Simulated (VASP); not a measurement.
Here is the system:

```yaml
crystal:
  lattice:
    - [4.06835, 0.00000, 0.00000]
    - [0.00000, 4.06835, 0.00000]
    - [0.00000, 0.00000, 4.06835]
  atoms:
    - { symbol: Sc, position: [0.00000, 0.00000, 0.00000] }
    - { symbol: F, position: [0.50000, 0.00000, 0.00000] }
    - { symbol: F, position: [0.00000, 0.50000, 0.00000] }
    - { symbol: F, position: [0.00000, 0.00000, 0.50000] }
```

Method: PBE GGA, VASP's PBE PAW potentials (set 64) (plane waves; VASP 6.6.1). Run with 500 eV cut-off, Gaussian smearing of 0.050 eV, potentials Sc_sv F.

Q: Give the energies of bands 8 to 19 at the high-symmetry points, in eV from the valence-band maximum.

A: 
```tsv
band	Γ	X	M	R
8	-1.71	-2.96	-3.00	-3.03
9	-1.71	-1.52	-2.89	-2.89
10	-1.71	-1.52	-2.14	-2.89
11	-0.54	-1.15	-1.32	-2.09
12	-0.54	-1.06	-1.04	-2.09
13	-0.54	-1.06	-1.04	-2.09
14	-0.51	-0.64	-0.87	0.00
15	-0.51	-0.51	-0.87	0.00
16	-0.51	-0.51	0.00	0.00
17	6.10	6.13	6.93	7.55
18	6.10	6.90	6.93	7.55
19	6.10	6.90	7.51	7.55
```

The gap is indirect, 6.10 eV, from the valence maximum at R to the conduction minimum at Γ.

The structure comes from a measured ScF3 entry (Pm-3m) of the Crystallography Open Database, whose conditions weren't checked. It was relaxed first.
